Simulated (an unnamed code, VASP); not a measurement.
## One calculation of Li3Sb, two programs

```
Li Sb
1.0
     0.00000    3.43526    3.11816
     3.43526    0.00000    3.11816
     3.43526    3.43526    0.00000
Li Sb
3 1
Direct
  0.25000 0.25000 0.25000
  0.75000 0.75000 0.75000
  0.50000 0.50000 0.50000
  0.00000 0.00000 0.00000
```

Change from the starting cell: epitaxial_xy strain +5.0%.

Alike in both runs: task single point; functional r2SCAN; k mesh 8 × 8 × 8; no spin polarisation.

|  | VASP | unnamed code |
| --- | --- | --- |
| version | VASP 6.6.1 | unnamed code |
| potentials or method | VASP PAW PBE potentials, release 64 (Li_sv, Sb) | plane waves, PAW |
| plane-wave cutoff (eV) | 520 | 500 |
| occupations | gaussian, width 0.01 eV | fixed |
| valence electrons in the cell | 14 | 24 |

|  | VASP | unnamed code | unnamed code less VASP |
| --- | --- | --- | --- |
| gap on the k mesh at the Fermi level (eV) | 0.83 | 0.79 | -0.040 |

The two sets of potentials don't hold the same shells in valence.

Caveats: spin-orbit coupling is left out, which moves the levels of the heavy elements. A k mesh can miss the band edges.
